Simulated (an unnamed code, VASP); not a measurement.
## PbF2 in two plane-wave programs

Aim: how closely do two programs agree when they are given the same cell, functional and k mesh? The cell is generated by rule, not measured, and may not be a known phase. The cell is taken from a series of runs on this material, whose earlier steps may have relaxed, scaled, displaced or heated it; both programs get it as it stands.

Method: plane waves, with VASP 6.6.1 beside it; PBEsol, in the unnamed code.

The structure was built from a prototype and need not be the compound's stable phase.

### Step 1. The structure

Symmetry: P4_2/mnm, No. 136, tetragonal system. The conventional cell has a = 5.598 Å, b = 5.598 Å, c = 3.886 Å, α = 90.00°, β = 90.00°, γ = 90.00°. Nearest to Pb lie 6 F at 2.44 to 2.47 Å. Nearest to F lie 3 Pb at 2.44 to 2.47 Å. Farther neighbours and most contacts between anions are not listed.

### Step 2. VASP: relaxation of cell and atoms, PBEsol

The relaxed volume is the usual yardstick between codes: in a stiff, nearly cubic crystal its relative difference is about their pressure difference at one cell divided by the bulk modulus.

Lines of VASP's logs that name or quote its potential files are left out.

INCAR

```
SYSTEM = PbF2
PREC = Accurate
ENCUT = 600
EDIFF = 1E-07
NELM = 120
ISMEAR = 0
SIGMA = 0.01
LREAL = .FALSE.
ALGO = Normal
GGA = PS
NBANDS = 34
LORBIT = 11
LWAVE = .FALSE.
LCHARG = .FALSE.
ISIF = 3
IBRION = 2
NSW = 80
EDIFFG = -0.005
LASPH = .TRUE.
GGA_COMPAT = .FALSE.
NELMIN = 4
EFERMI = MIDGAP
KPAR = 2
```

POSCAR

```
PbF2
1.0
    5.5979290000      0.0000000000      0.0000000000
    0.0000000000      5.5979290000      0.0000000000
    0.0000000000      0.0000000000      3.8862680000
Pb F
2 4
Direct
    0.0000000000      0.0000000000      0.0000000000
    0.5000000893      0.5000000893      0.5000000000
    0.3076834308      0.3076834308      0.0000000000
    0.6923167479      0.6923167479      0.0000000000
    0.8076833415      0.1923166585      0.5000000000
    0.1923166585      0.8076833415      0.5000000000
```

KPOINTS

```
Automatic mesh
0
Gamma
4 4 6
0 0 0
```

PAW data sets: Pb_d and F (PBE family, release 64).

Command:

```
mpirun -np 2 vasp_std
```

Numbers of over 12 decimals in the logs are rounded to 6 here.

Output:

```text
[banner, memory and clock lines left out]
running    2 mpi-ranks, on    1 nodes
 distrk:  each k-point on    1 cores,    2 groups
 distr:  one band on    1 cores,    1 groups

 POSCAR found type information on POSCAR PbF
 POSCAR found :  2 types and       6 ions
|                                                                             |
|               ----> ADVICE to this user running VASP <----                  |
|                                                                             |
|     You enforced a specific xc type in the INCAR file but a different       |
|     [... a line on the potential file left out ...]
|     I HOPE YOU KNOW WHAT YOU ARE DOING!                                     |
|                                                                             |

 LDA part: xc-table for (Slater+PW92), standard interpolation
 POSCAR, INCAR and KPOINTS ok, starting setup
 FFT: planning ... GRIDC
 FFT: planning ... GRID_SOFT
 FFT: planning ... GRID
 WAVECAR not read
 entering main loop
       N       E                     dE             d eps       ncg     rms          rms(c)
DAV:   1     0.775038668474E+03    0.77504E+03   -0.30358E+04  1632   0.201E+03
DAV:   2     0.843212660310E+02   -0.69072E+03   -0.66777E+03  1768   0.534E+02
DAV:   3    -0.274163588316E+02   -0.11174E+03   -0.10932E+03  2014   0.232E+02
DAV:   4    -0.326965541746E+02   -0.52802E+01   -0.52472E+01  2032   0.557E+01
DAV:   5    -0.328565051683E+02   -0.15995E+00   -0.15979E+00  2076   0.958E+00    0.104E+01
DAV:   6    -0.294743666559E+02    0.33821E+01   -0.13625E+01  2398   0.274E+01    0.392E+00
DAV:   7    -0.294544666836E+02    0.19900E-01   -0.10253E+00  1662   0.530E+00    0.224E+00
DAV:   8    -0.294373389569E+02    0.17128E-01   -0.23205E-01  1802   0.429E+00    0.623E-01
DAV:   9    -0.294336905181E+02    0.36484E-02   -0.31773E-02  2456   0.133E+00    0.143E-01
DAV:  10    -0.294358186560E+02   -0.21281E-02   -0.28991E-03  1890   0.434E-01    0.351E-02
DAV:  11    -0.294358893279E+02   -0.70672E-04   -0.17068E-04  2078   0.823E-02    0.130E-02
DAV:  12    -0.294359005115E+02   -0.11184E-04   -0.33744E-05  2292   0.495E-02    0.755E-03
DAV:  13    -0.294358997703E+02    0.74115E-06   -0.73517E-06  2262   0.274E-02    0.146E-03
DAV:  14    -0.294358998115E+02   -0.41176E-07   -0.90841E-07  1548   0.634E-03
   1 F= -.29435900E+02 E0= -.29435900E+02  d E =-.294359E+02
[...]
2 F= -.29436183E+02 E0= -.29436183E+02  d E =-.282716E-03
[...]
3 F= -.29436184E+02 E0= -.29436184E+02  d E =-.284091E-03
[...]
4 F= -.29436210E+02 E0= -.29436210E+02  d E =-.256612E-04
[...]
5 F= -.29436223E+02 E0= -.29436223E+02  d E =-.391364E-04
 curvature:  -1.28 expect dE=-0.702E-05 dE for cont linesearch -0.627E-09
 trial: gam= 0.16891 g(F)=  0.521E-05 g(S)=  0.277E-06 ort =-0.129E-06 (trialstep = 0.128E+01)
 search vector abs. value=  0.642E-05
 bond charge predicted
       N       E                     dE             d eps       ncg     rms          rms(c)
DAV:   1    -0.294362303143E+02   -0.72681E-05   -0.28732E-03  1632   0.376E-01    0.192E-02
DAV:   2    -0.294362321444E+02   -0.18301E-05   -0.77636E-05  2088   0.734E-02    0.111E-02
DAV:   3    -0.294362294831E+02    0.26613E-05   -0.25553E-06  2358   0.166E-02    0.330E-03
DAV:   4    -0.294362292313E+02    0.25180E-06   -0.62840E-07  2132   0.705E-03    0.556E-04
DAV:   5    -0.294362292507E+02   -0.19420E-07   -0.45623E-08   856   0.177E-03
   6 F= -.29436229E+02 E0= -.29436229E+02  d E =-.621155E-05
 ZBRENT: can't locate minimum, use default step
 trial-energy change:   -0.000006  1 .order   -0.000006   -0.000007   -0.000005
 step:   5.1099(harm=  5.8854)  dis= 0.00082  next Energy=   -29.436239 (dE=-0.161E-04)
 reached required accuracy - stopping structural energy minimisation
```

From OUTCAR (step 2):

```text
ion  position               nearest neighbor table
   1  0.000  0.000  0.000-   4 2.44   3 2.44   5 2.47   6 2.47   5 2.47   6 2.47
   2  0.500  0.500  0.500-   5 2.44   6 2.44   3 2.47   3 2.47   4 2.47   4 2.47
   3  0.308  0.308  0.000-   1 2.44   2 2.47   2 2.47
   4  0.692  0.692  0.000-   1 2.44   2 2.47   2 2.47
   5  0.808  0.192  0.500-   2 2.44   1 2.47   1 2.47
   6  0.192  0.808  0.500-   2 2.44   1 2.47   1 2.47

  LATTYP: Found a simple tetragonal cell.
 ALAT       =     5.5979290000
 C/A-ratio  =     0.6942331709

 Subroutine GETGRP returns: Found 16 space group operations
 (whereof  8 operations were pure point group operations)

The static configuration has the point symmetry D_2h.
 The point group associated with its full space group is D_4h.

 Found     24 irreducible k-points:

   k-points           NKPTS =     24   k-points in BZ     NKDIM =     24   number of bands    NBANDS=     34

   dimension x,y,z NGX =    48 NGY =   48 NGZ =   32
   dimension x,y,z NGXF=    96 NGYF=   96 NGZF=   64

   ENCUT  =  600.0 eV  44.10 Ry    6.64 a.u.  11.18 11.18  7.76*2*pi/ulx,y,z

   NELECT =      56.0000    total number of electrons

 k-points in reciprocal lattice and weights: Automatic mesh
   0.00000000  0.00000000  0.00000000       0.010
   0.25000000  0.00000000  0.00000000       0.042
   0.50000000  0.00000000  0.00000000       0.021
   0.25000000  0.25000000  0.00000000       0.042
   0.50000000  0.25000000  0.00000000       0.042
   0.50000000  0.50000000  0.00000000       0.010
   0.00000000  0.00000000  0.16666667       0.021
   0.25000000  0.00000000  0.16666667       0.083
   0.50000000  0.00000000  0.16666667       0.042
[...]
0.50000000  0.25000000  0.50000000       0.042
   0.50000000  0.50000000  0.50000000       0.010

 average (electrostatic) potential at core
       1 -94.1319       2 -94.1319       3 -76.5272       4 -76.5272       5 -76.5272
       6 -76.5272

 E-fermi :   2.9171

 k-point     1 :       0.0000    0.0000    0.0000
  band No.  band energies     occupation
    ...
     24      -1.5715      2.00000
     25      -1.3425      2.00000
     26      -1.3425      2.00000
     27      -1.0940      2.00000
     28       1.0587      2.00000
     29       4.8458      0.00000
     30       4.8458      0.00000
     31       8.0665      0.00000
     32       8.0665      0.00000
     33       8.2142      0.00000
    ...

 k-point     2 :       0.2500    0.0000    0.0000
  band No.  band energies     occupation
    ...
     24      -1.5646      2.00000
     25      -1.3234      2.00000
     26      -1.1789      2.00000
     27      -1.1272      2.00000
     28       0.6754      2.00000
     29       5.0202      0.00000
     30       5.0869      0.00000
     31       7.1739      0.00000
     32       7.6351      0.00000
     33       8.3937      0.00000
    ...

 k-point     3 :       0.5000    0.0000    0.0000
  band No.  band energies     occupation
    ...
     24      -1.5630      2.00000
     25      -1.2682      2.00000
     26      -1.2682      2.00000
     27      -0.2472      2.00000
     28      -0.2472      2.00000
     29       5.3063      0.00000
     30       5.3063      0.00000
     31       6.9329      0.00000
     32       6.9329      0.00000
     33       8.8179      0.00000
    ...

  Total       -0.0026660     -0.0026660      0.0007473      0.0000000      0.0000000      0.0000000
  in kB       -0.0352057     -0.0352057      0.0098682      0.0000000      0.0000000      0.0000000
  external PRESSURE =      -0.0201811 kB  Pullay stress =       0.0000000 kB

  energy-cutoff  :      600.00
  volume of cell :      121.32
      direct lattice vectors                 reciprocal lattice vectors
     5.587144010 -0.000000000  0.000000000     0.178982321 -0.000000000  0.000000000
     0.000000000  5.587144010  0.000000000     0.000000000  0.178982321  0.000000000
     0.000000000  0.000000000  3.886599335     0.000000000  0.000000000  0.257294337

 POSITION                                       TOTAL-FORCE (eV/Angst)
 -----------------------------------------------------------------------------------
      0.00000     -0.00000      0.00000        -0.000000      0.000000      0.000000
      2.79357      2.79357      1.94330         0.000000      0.000000      0.000000
      1.71896      1.71896      0.00000         0.003052      0.003052      0.000000
      3.86819      3.86819      0.00000        -0.003052     -0.003052      0.000000
      4.51253      1.07461      1.94330         0.003052     -0.003052      0.000000
      1.07461      4.51253      1.94330        -0.003052      0.003052      0.000000
 -----------------------------------------------------------------------------------
    total drift:                               -0.002131     -0.002131      0.000000

  FREE ENERGIE OF THE ION-ELECTRON SYSTEM (eV)
  ---------------------------------------------------
  free  energy   TOTEN  =       -29.4362292507 eV

  energy  without entropy=      -29.4362292507  energy(sigma->0) =      -29.43622925

 reached required accuracy - stopping structural energy minimisation

 total charge
# of ion       s       p       d       tot
------------------------------------------
    1        1.530   0.323   9.872  11.726
    2        1.530   0.323   9.872  11.726
    3        1.736   4.310   0.000   6.047
    4        1.736   4.310   0.000   6.047
    5        1.736   4.310   0.000   6.047
    6        1.736   4.310   0.000   6.047
--------------------------------------------------
tot         10.005  17.889  19.745  47.639

[... 3 further parts left out ...]
```

CONTCAR:

```
PbF2
   1.00000000000000
     5.5871440096320146   -0.0000000000000000    0.0000000000000000
     0.0000000000000000    5.5871440096320146    0.0000000000000000
     0.0000000000000000    0.0000000000000000    3.8865993347903025
  Pb              F
     2     4
Direct
     0.0000000000000000    0.0000000000000000    0.0000000000000000
     0.5000000893000021    0.5000000893000021    0.5000000000000000
     0.3076630427684249    0.3076630427684249    0.0000000000000000
     0.6923371359315739    0.6923371359315739    0.0000000000000000
     0.8076629534684300    0.1923370465315701    0.5000000000000000
     0.1923370465315701    0.8076629534684300    0.5000000000000000
```

The run keeps the 16 symmetry operations of its start, so it cannot find a distortion of lower symmetry.

(Continued in part 2 of 2.)

[Lines on the potential files, build, host, timing and source positions are cut from VASP's logs without a mark.]

[Logs are printed without paths, hosts, clocks, repeated set-up lines and the standing remarks that a program may print on its own settings, such as how far it seeks lower states.]

[Hosts, paths, dates, database ids (printed as entryN), source tags and the programs' standing remarks are cut or masked in the printed files.]

[VASP runs that did not converge can be left out without a line of their own.]
